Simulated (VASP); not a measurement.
# A slab model of KNbO3 (001), KO below and NbO2 above, 3 units, part 4 of 5

Wanted: how KNbO3 (001), KO below and NbO2 above, 3 units relaxes, and what it costs to take an electron out.

VASP 6.6.1; PBE; plane waves and PAW (K_pv, O, Nb_pv).

So far. Step 3 (Going on with the relaxation): The run ended after 30 ionic steps, 0.003 eV below its first step, once the forces on the free atoms met EDIFFG = -0.03. Step 4 (Potential and states of the slab): The vacuum level lies 5.65 eV above the highest filled level at the upper face; the two faces differ by 2.91 eV, the step that the slab's dipole of 0.260 e·Å makes.

### Step 5. The slab in a field, field -0.1

A field across the slab, with the atoms held, gives the electronic response: the dipole changes linearly with the field, and the energy has a linear term from the slab's own dipole and a quadratic one from its polarisability.

Contents of INCAR:

```
SYSTEM = KNbO3
PREC = Normal
ENCUT = 400
EDIFF = 1E-06
NELM = 120
ISMEAR = -1
SIGMA = 0.03
LREAL = Auto
ALGO = Fast
GGA = PE
NBANDS = 69
LASPH = .TRUE.
LORBIT = 11
LWAVE = .FALSE.
LCHARG = .FALSE.
KPAR = 4
IDIPOL = 3
LDIPOL = .TRUE.
DIPOL = 0.5 0.5 0.507
EFIELD = -0.1
LVHAR = .TRUE.
```

Contents of POSCAR:

```
KNbO3
1.0
    4.0200000000      0.0000000000      0.0000000000
    0.0000000000      4.0200000000      0.0000000000
    0.0000000000      0.0000000000     28.0500000000
K O Nb
3 9 3
Direct
    0.0000000000      0.0000000000      0.3077933779
    0.0000000000      0.0000000000      0.4591704643
    0.0000000000      0.0000000000      0.6120594734
    0.5000000000      0.5000000000      0.3137621758
    0.0000000000      0.5000000000      0.3869910783
    0.5000000000      0.0000000000      0.3869910783
    0.5000000000      0.5000000000      0.4656613163
    0.0000000000      0.5000000000      0.5395336743
    0.5000000000      0.0000000000      0.5395336743
    0.5000000000      0.5000000000      0.6169336496
    0.0000000000      0.5000000000      0.6924523959
    0.5000000000      0.0000000000      0.6924523959
    0.5000000000      0.5000000000      0.3796886016
    0.5000000000      0.5000000000      0.5318768215
    0.5000000000      0.5000000000      0.6825864537
```

Contents of KPOINTS:

```
Automatic mesh
0
Gamma
8 8 1
0 0 0
```

The projector-augmented-wave data sets are K_pv, O and Nb_pv (PBE family, release 64).

Command:

```bash
mpirun -np 4 vasp_std
```

Output:

```text
[... set-up lines as in an earlier step ...]
 entering main loop
       N       E                     dE             d eps       ncg     rms          rms(c)
DAV:   1     0.114911659299E+04    0.11491E+04   -0.44537E+04  2214   0.115E+03
DAV:   2     0.447094430591E+02   -0.11044E+04   -0.10673E+04  2810   0.485E+02
DAV:   3    -0.137080272554E+03   -0.18179E+03   -0.17983E+03  3188   0.170E+02
DAV:   4    -0.142776821216E+03   -0.56965E+01   -0.56748E+01  3260   0.381E+01
DAV:   5    -0.142865264412E+03   -0.88443E-01   -0.88345E-01  3300   0.564E+00    0.687E+01
RMM:   6    -0.115102049314E+03    0.27763E+02   -0.13132E+02  3165   0.396E+01    0.170E+01
RMM:   7    -0.114071905678E+03    0.10301E+01   -0.10416E+01  2952   0.145E+01    0.191E+01
RMM:   8    -0.113744125380E+03    0.32778E+00   -0.44498E+00  3055   0.840E+00    0.286E+00
RMM:   9    -0.113656605859E+03    0.87520E-01   -0.80111E-01  3285   0.327E+00    0.136E+00
RMM:  10    -0.113643383241E+03    0.13223E-01   -0.17421E-01  3227   0.170E+00    0.163E+00
RMM:  11    -0.113634067886E+03    0.93154E-02   -0.64859E-02  3172   0.108E+00    0.166E+00
RMM:  12    -0.113627305562E+03    0.67623E-02   -0.25443E-02  3294   0.604E-01    0.299E-01
RMM:  13    -0.113626144591E+03    0.11610E-02   -0.96445E-03  3280   0.306E-01    0.212E-01
RMM:  14    -0.113624899895E+03    0.12447E-02   -0.56344E-03  3215   0.218E-01    0.127E-01
RMM:  15    -0.113625435279E+03   -0.53538E-03   -0.20765E-03  3264   0.131E-01    0.112E-01
RMM:  16    -0.113626493603E+03   -0.10583E-02   -0.11433E-03  3143   0.905E-02    0.429E-02
RMM:  17    -0.113626916304E+03   -0.42270E-03   -0.54511E-04  3114   0.546E-02    0.308E-02
RMM:  18    -0.113627043193E+03   -0.12689E-03   -0.19819E-04  2965   0.340E-02    0.157E-02
RMM:  19    -0.113627487414E+03   -0.44422E-03   -0.13809E-04  2998   0.333E-02    0.104E-02
RMM:  20    -0.113627692849E+03   -0.20544E-03   -0.56391E-05  2522   0.171E-02    0.866E-03
RMM:  21    -0.113627850276E+03   -0.15743E-03   -0.40651E-05  2405   0.149E-02    0.606E-03
RMM:  22    -0.113627886612E+03   -0.36337E-04   -0.10903E-05  2189   0.133E-02    0.370E-03
RMM:  23    -0.113627935108E+03   -0.48496E-04   -0.56548E-06  1996   0.910E-03    0.254E-03
RMM:  24    -0.113627967759E+03   -0.32651E-04   -0.40547E-06  1907   0.823E-03    0.155E-03
RMM:  25    -0.113627973463E+03   -0.57040E-05   -0.12008E-06  1745   0.583E-03    0.104E-03
RMM:  26    -0.113627982294E+03   -0.88314E-05   -0.49733E-07  1673   0.387E-03    0.116E-03
RMM:  27    -0.113627986948E+03   -0.46544E-05   -0.34467E-07  1579   0.347E-03    0.795E-04
RMM:  28    -0.113627988734E+03   -0.17858E-05   -0.19153E-07  1563   0.294E-03    0.990E-04
RMM:  29    -0.113627989734E+03   -0.99933E-06   -0.12774E-07  1470   0.231E-03
   1 F= -.11362799E+03 E0= -.11362799E+03  d E =-.548905E-05
```

Elapsed: 53 s, on 4 MPI ranks of Intel Xeon 6975P-C (Granite Rapids), shared host; peak memory 1.4 GiB.

From OUTCAR (step 5):

```text
   NELECT =     108.0000    total number of electrons

 dipolmoment           0.000000      0.000000      0.169723 electrons x Angstroem

 E-fermi :  -1.5511

 k-point     1 :       0.0000    0.0000    0.0000
  band No.  band energies     occupation
    ...
     50      -3.3578      2.00000
     51      -3.3578      2.00000
     52      -3.2538      2.00000
     53      -2.6566      2.00000
     54      -2.6566      2.00000
     55      -1.3094      0.00063
     56      -1.0627      0.00000
     57      -0.5140      0.00000
     58      -0.1279      0.00000
     59       0.0875      0.00000
    ...

  Total       -7.8291286     -7.8291286     -5.1681059      0.0000000      0.0000000      0.0000000
  in kB      -27.6719038    -27.6719038    -18.2665703      0.0000000      0.0000000      0.0000000
  external PRESSURE =     -24.5367926 kB  Pullay stress =       0.0000000 kB

 POSITION                                       TOTAL-FORCE (eV/Angst)
 -----------------------------------------------------------------------------------
      0.00000      0.00000      8.63360         0.000000      0.000000      0.032685
      0.00000      0.00000     12.87973         0.000000      0.000000      0.028579
      0.00000      0.00000     17.16827        -0.000000      0.000000      0.045579
      2.01000      2.01000      8.80103         0.000000      0.000000     -0.109122
      0.00000      2.01000     10.85510         0.000000     -0.000000     -0.024430
      2.01000      0.00000     10.85510         0.000000      0.000000     -0.024430
      2.01000      2.01000     13.06180         0.000000      0.000000     -0.113073
      0.00000      2.01000     15.13392         0.000000      0.000000     -0.028773
      2.01000      0.00000     15.13392         0.000000      0.000000     -0.028773
      2.01000      2.01000     17.30499         0.000000      0.000000     -0.081307
      0.00000      2.01000     19.42329         0.000000      0.000000     -0.020600
      2.01000      0.00000     19.42329        -0.000000     -0.000000     -0.020600
      2.01000      2.01000     10.65027         0.000000      0.000000      0.117977
      2.01000      2.01000     14.91914         0.000000      0.000000      0.128451
      2.01000      2.01000     19.14655         0.000000      0.000000      0.097837
 -----------------------------------------------------------------------------------
    total drift:                                0.000000      0.000000      0.015276

  FREE ENERGIE OF THE ION-ELECTRON SYSTEM (eV)
  ---------------------------------------------------
  free  energy   TOTEN  =      -113.6279897336 eV

  energy  without entropy=     -113.6279842445  energy(sigma->0) =     -113.62798699

 vacuum level on the upper side and lower side of the slab         4.602        -0.023

[... 8 parts as in an earlier step ...]

[... 9 further parts left out ...]
```

This step gave:

```yaml
free_energy_toten: -113.6280 eV
fermi_energy: -1.551 eV
dipole_moment: 0, 0, 0.1697 e·Å
gap_on_the_k_mesh: 0.4857 eV
least_direct_gap_on_the_k_mesh: 1.347 eV
```

The planar average of the electrostatic potential oscillates, so the rows of the table below give means over windows of 1 Å about each position, cut where the curve ends. Its maxima inside the range that stand out by 2 % of the span (Å: eV): 8.1: 2.29, 9.4: 1.10, 12.3: 3.04, 13.7: 1.63, 16.6: 3.20, 17.9: 1.85, 27.7: 6.15. Its minima: 0.5: 1.53, 8.8: -0.897, 10.8: -9.79, 13.1: -0.171, 15.1: -9.42, 17.3: 0.0405, 19.3: -8.53.

Zero at the Fermi level. The planar average of the electrostatic potential by height; means over each step:

| height (Å) | planar average of the electrostatic potential (eV) |
| --- | --- |
| 0 | 2.76 |
| 1 | 1.58 |
| 2 | 1.68 |
| 3 | 1.78 |
| 4 | 1.88 |
| 5 | 1.98 |
| 6 | 2.07 |
| 7 | 2.05 |
| 8 | 1.84 |
| 9 | -0.120 |
| 10 | -1.92 |
| 11 | -6.98 |
| 12 | 2.00 |
| 13 | 0.660 |
| 14 | 0.162 |
| 15 | -7.25 |
| 16 | 0.682 |
| 17 | 1.43 |
| 18 | 0.881 |
| 19 | -5.00 |
| 20 | -0.625 |
| 21 | 5.19 |
| 22 | 5.56 |
| 23 | 5.68 |
| 24 | 5.78 |
| 25 | 5.88 |
| 26 | 5.98 |
| 27 | 6.08 |

Force by atom:

| atom | x (eV/Å) | y (eV/Å) | z (eV/Å) | size |
| --- | --- | --- | --- | --- |
| K1 | 0.000 | 0.000 | 0.033 | 0.033 |
| K2 | 0.000 | 0.000 | 0.029 | 0.029 |
| K3 | 0.000 | 0.000 | 0.046 | 0.046 |
| O4 | 0.000 | 0.000 | -0.109 | 0.109 |
| O5 | 0.000 | 0.000 | -0.024 | 0.024 |
| O6 | 0.000 | 0.000 | -0.024 | 0.024 |
| O7 | 0.000 | 0.000 | -0.113 | 0.113 |
| O8 | 0.000 | 0.000 | -0.029 | 0.029 |
| O9 | 0.000 | 0.000 | -0.029 | 0.029 |
| O10 | 0.000 | 0.000 | -0.081 | 0.081 |
| O11 | 0.000 | 0.000 | -0.021 | 0.021 |
| O12 | 0.000 | 0.000 | -0.021 | 0.021 |
| Nb13 | 0.000 | 0.000 | 0.118 | 0.118 |
| Nb14 | 0.000 | 0.000 | 0.128 | 0.128 |
| Nb15 | 0.000 | 0.000 | 0.098 | 0.098 |

Energy at zero smearing: -113.62799 eV.

### Step 6. The slab in a field, field 0.1

INCAR: that of step 5 with these lines changed.

```diff
@@ -19,3 +19,3 @@
 DIPOL = 0.5 0.5 0.507
-EFIELD = -0.1
+EFIELD = 0.1
 LVHAR = .TRUE.
```

POSCAR is that of step 5.

KPOINTS is that of step 5.

Command:

```bash
mpirun -np 4 vasp_std
```

Output:

```text
[... set-up lines as in an earlier step ...]
 entering main loop
       N       E                     dE             d eps       ncg     rms          rms(c)
DAV:   1     0.115332945624E+04    0.11533E+04   -0.44532E+04  2214   0.115E+03
DAV:   2     0.433942742923E+02   -0.11099E+04   -0.10737E+04  2784   0.486E+02
DAV:   3    -0.137184809197E+03   -0.18058E+03   -0.17869E+03  3188   0.169E+02
DAV:   4    -0.142508161951E+03   -0.53234E+01   -0.53017E+01  3300   0.364E+01
DAV:   5    -0.142584031872E+03   -0.75870E-01   -0.75789E-01  3348   0.513E+00    0.686E+01
RMM:   6    -0.115506013084E+03    0.27078E+02   -0.12820E+02  3170   0.393E+01    0.175E+01
RMM:   7    -0.114481491616E+03    0.10245E+01   -0.11305E+01  2918   0.154E+01    0.206E+01
RMM:   8    -0.113717576102E+03    0.76392E+00   -0.38610E+00  3026   0.828E+00    0.333E+00
RMM:   9    -0.113720178132E+03   -0.26020E-02   -0.93729E-01  3242   0.315E+00    0.109E+00
RMM:  10    -0.113698852204E+03    0.21326E-01   -0.12003E-01  3273   0.150E+00    0.962E-01
RMM:  11    -0.113681535679E+03    0.17317E-01   -0.67028E-02  3162   0.105E+00    0.557E-01
RMM:  12    -0.113679710993E+03    0.18247E-02   -0.23945E-02  3365   0.555E-01    0.185E-01
RMM:  13    -0.113677999061E+03    0.17119E-02   -0.78903E-03  3357   0.267E-01    0.144E-01
RMM:  14    -0.113677190350E+03    0.80871E-03   -0.44825E-03  3192   0.174E-01    0.129E-01
RMM:  15    -0.113677712490E+03   -0.52214E-03   -0.14914E-03  3206   0.106E-01    0.542E-02
RMM:  16    -0.113678358565E+03   -0.64607E-03   -0.14514E-03  3071   0.993E-02    0.551E-02
RMM:  17    -0.113678670937E+03   -0.31237E-03   -0.51245E-04  3151   0.605E-02    0.194E-02
RMM:  18    -0.113679192672E+03   -0.52173E-03   -0.27001E-04  3091   0.416E-02    0.211E-02
RMM:  19    -0.113679353993E+03   -0.16132E-03   -0.73965E-05  2950   0.268E-02    0.132E-02
RMM:  20    -0.113679652111E+03   -0.29812E-03   -0.58560E-05  2513   0.187E-02    0.136E-02
RMM:  21    -0.113679815850E+03   -0.16374E-03   -0.38367E-05  2374   0.146E-02    0.130E-02
RMM:  22    -0.113679877055E+03   -0.61205E-04   -0.14002E-05  2205   0.139E-02    0.403E-03
RMM:  23    -0.113679932639E+03   -0.55584E-04   -0.80297E-06  2102   0.126E-02    0.244E-03
RMM:  24    -0.113679962972E+03   -0.30334E-04   -0.54613E-06  1976   0.791E-03    0.290E-03
RMM:  25    -0.113679964542E+03   -0.15699E-05   -0.11829E-06  1731   0.806E-03    0.180E-03
RMM:  26    -0.113679973541E+03   -0.89989E-05   -0.47643E-07  1634   0.273E-03    0.175E-03
RMM:  27    -0.113679981985E+03   -0.84438E-05   -0.30663E-07  1580   0.322E-03    0.539E-04
RMM:  28    -0.113679984772E+03   -0.27870E-05   -0.22654E-07  1530   0.276E-03    0.609E-04
RMM:  29    -0.113679987025E+03   -0.22528E-05   -0.16584E-07  1515   0.257E-03    0.584E-04
RMM:  30    -0.113679987861E+03   -0.83552E-06   -0.12409E-07  1427   0.210E-03
   1 F= -.11367999E+03 E0= -.11367999E+03  d E =-.138701E-07
```

It took 56 s on 4 MPI ranks; peak memory 1.4 GiB.

From OUTCAR (step 6):

```text
   NELECT =     108.0000    total number of electrons

 dipolmoment           0.000000      0.000000      0.350369 electrons x Angstroem

 E-fermi :  -1.5860

 k-point     1 :       0.0000    0.0000    0.0000
  band No.  band energies     occupation
    ...
     50      -3.4848      2.00000
     51      -3.3922      2.00000
     52      -3.3922      2.00000
     53      -2.8851      2.00000
     54      -2.8851      2.00000
     55      -1.1448      0.00000
     56      -1.0831      0.00000
     57      -0.7298      0.00000
     58       0.1386      0.00000
     59       0.1386      0.00000
    ...

  Total       -7.6201714     -7.6201714     -5.3976152      0.0000000      0.0000000     -0.0000000
  in kB      -26.9333485    -26.9333485    -19.0777664      0.0000000      0.0000000     -0.0000000
  external PRESSURE =     -24.3148212 kB  Pullay stress =       0.0000000 kB

 POSITION                                       TOTAL-FORCE (eV/Angst)
 -----------------------------------------------------------------------------------
      0.00000      0.00000      8.63360         0.000000      0.000000     -0.044550
      0.00000      0.00000     12.87973         0.000000     -0.000000     -0.026908
      0.00000      0.00000     17.16827         0.000000     -0.000000     -0.011179
      2.01000      2.01000      8.80103         0.000000     -0.000000      0.064941
      0.00000      2.01000     10.85510         0.000000      0.000000      0.033833
      2.01000      0.00000     10.85510         0.000000      0.000000      0.033833
      2.01000      2.01000     13.06180         0.000000     -0.000000      0.088469
      0.00000      2.01000     15.13392        -0.000000      0.000000      0.029624
      2.01000      0.00000     15.13392         0.000000     -0.000000      0.029624
      2.01000      2.01000     17.30499         0.000000     -0.000000      0.106435
      0.00000      2.01000     19.42329         0.000000     -0.000000      0.039567
      2.01000      0.00000     19.42329         0.000000     -0.000000      0.039567
      2.01000      2.01000     10.65027         0.000000     -0.000000     -0.140448
      2.01000      2.01000     14.91914        -0.000000     -0.000000     -0.135059
      2.01000      2.01000     19.14655         0.000000     -0.000000     -0.107746
 -----------------------------------------------------------------------------------
    total drift:                                0.000000      0.000000      0.015765

  FREE ENERGIE OF THE ION-ELECTRON SYSTEM (eV)
  ---------------------------------------------------
  free  energy   TOTEN  =      -113.6799878605 eV

  energy  without entropy=     -113.6799878467  energy(sigma->0) =     -113.67998785

 vacuum level on the upper side and lower side of the slab         2.889         1.691

[... 8 parts as in an earlier step ...]

[... 9 further parts left out ...]
```

This step gave:

```
electronic cycles              : 30
free energy (TOTEN)            : -113.6800 eV
Fermi energy                   : -1.586 eV
dipole moment                  : 0, 0, 0.3504 e·Å
gap on the k-mesh              : 0.8809 eV
least direct gap on the k-mesh : 1.740 eV
```

The planar average of the electrostatic potential oscillates, so the rows of the table below give means over windows of 1 Å about each position, cut where the curve ends. Its maxima inside the range that stand out by 2 % of the span (Å: eV): 8.0: 2.60, 9.4: 1.34, 12.3: 3.14, 13.7: 1.67, 16.6: 3.10, 17.9: 1.71, 21.6: 5.06. Its minima: 7.5: 2.29, 8.8: -0.638, 10.8: -9.59, 13.1: -0.105, 15.1: -9.42, 17.3: -0.0852, 19.3: -8.72.

Zero at the Fermi level. Table of planar average of the electrostatic potential by height; means over each step:

height (Å), planar average of the electrostatic potential (eV) and a bar from the least value:
```
        0       3.60 ##########################
        1       3.23 ##########################
        2       3.13 #########################
        3       3.03 #########################
        4       2.93 #########################
        5       2.83 #########################
        6       2.72 ########################
        7       2.51 ########################
        8       2.15 #######################
        9       0.13 ##################
       10      -1.71 ##############
       11      -6.79 #
       12       2.13 #######################
       13       0.73 ###################
       14       0.20 ##################
       15      -7.24 
       16       0.64 ###################
       17       1.32 #####################
       18       0.73 ###################
       19      -5.18 #####
       20      -0.85 ################
       21       4.84 ##############################
       22       5.03 ##############################
       23       4.95 ##############################
       24       4.85 ##############################
       25       4.75 #############################
       26       4.65 #############################
       27       4.55 #############################
```

Force by atom:

| atom | x (eV/Å) | y (eV/Å) | z (eV/Å) | size |
| --- | --- | --- | --- | --- |
| K1 | 0.000 | 0.000 | -0.045 | 0.045 |
| K2 | 0.000 | 0.000 | -0.027 | 0.027 |
| K3 | 0.000 | 0.000 | -0.011 | 0.011 |
| O4 | 0.000 | 0.000 | 0.065 | 0.065 |
| O5 | 0.000 | 0.000 | 0.034 | 0.034 |
| O6 | 0.000 | 0.000 | 0.034 | 0.034 |
| O7 | 0.000 | 0.000 | 0.088 | 0.088 |
| O8 | 0.000 | 0.000 | 0.030 | 0.030 |
| O9 | 0.000 | 0.000 | 0.030 | 0.030 |
| O10 | 0.000 | 0.000 | 0.106 | 0.106 |
| O11 | 0.000 | 0.000 | 0.040 | 0.040 |
| O12 | 0.000 | 0.000 | 0.040 | 0.040 |
| Nb13 | 0.000 | 0.000 | -0.140 | 0.140 |
| Nb14 | 0.000 | 0.000 | -0.135 | 0.135 |
| Nb15 | 0.000 | 0.000 | -0.108 | 0.108 |

Energy at zero smearing: -113.67999 eV.

### Step 7. Putting the energies together

This step: slab, PBE; plane waves and PAW (VASP 6.6.1).

This step runs nothing: it gathers the runs above.

Numbers from this step:

```yaml
polarisability_per_area_of_the_slab_or_monolayer: 0.8048 Å
ionisation_potential_at_the_upper_face: 5.655 eV
```

VASP counts both for electrons: a positive EFIELD is a field along -c, and a positive dipole, in electrons times A, points along -c. Field, by row:

| EFIELD (eV/Å) | dipole along z (e Å) | energy change (eV) |
| --- | --- | --- |
| -0.1 | 0.1697 | 0.02149 |
| 0 | 0.2601 | 0 |
| 0.1 | 0.3504 | -0.03052 |

The polarisability is the slope of the dipole against the field, as a volume for each unit of area.

(Continued in part 5 of 5.)

[Lines on the potential files, build, host, timing and source positions are cut from VASP's logs without a mark.]

[Logs are printed without paths, hosts, clocks, repeated set-up lines and the standing remarks that a program may print on its own settings, such as how far it seeks lower states.]

[Hosts, paths, dates, database ids (printed as entryN), source tags and the programs' standing remarks are cut or masked in the printed files.]

[Runs that stopped without an error message from VASP are left out.]

[In band tables of VASP the shares of atoms and orbitals are scaled to a sum of 1 inside the atoms' spheres.]
